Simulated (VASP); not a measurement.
Calculation: PBE GGA with D4 dispersion, VASP's PBE PAW potentials (set 64) (plane waves; VASP).

VASP ran on this input.

### INCAR
```
SYSTEM  =  TlBr
PREC  =  Accurate; ENCUT  =  520; LREAL  =  .FALSE.
LASPH  =  .TRUE.
EDIFF  =  1E-7; NELM  =  100; ALGO  =  Normal
LMAXMIX  =  4
ISMEAR  =  -5
GGA  =  PE; IVDW  =  13
ISIF  =  2
LWAVE  =  .FALSE.; LCHARG  =  .TRUE.; LORBIT  =  11
NEDOS  =  601
```

POSCAR:
```
TlBr
1
    4.0018768932     0.0000000000    -0.0000000000
    0.0000000000     4.0018768932    -0.0000000000
    0.0000000000     0.0000000000     4.0018768932
Tl Br
1 1
Direct
  0.0000000000   0.0000000000   0.0000000000
  0.5000000000   0.5000000000   0.5000000000
```

File KPOINTS:
```
Automatic mesh
0
Gamma
8 8 8
0 0 0
```

POTCAR, in this order: Tl_d Br (PBE.64 set). Program: vasp_std.

Task: What will the output report for the number of irreducible k-points (NKPTS), largest plane-wave count, number of space-group operations, FFT grid (NGX, NGY, NGZ)?

Result: 
The number of irreducible k-points (NKPTS) comes out as 35 and the largest plane-wave count comes out as 1751. The number of space-group operations is 48. The FFT grid (NGX, NGY, NGZ) is 30 × 30 × 30.

The compound is TlBr in the CsCl type structure. It was relaxed first.
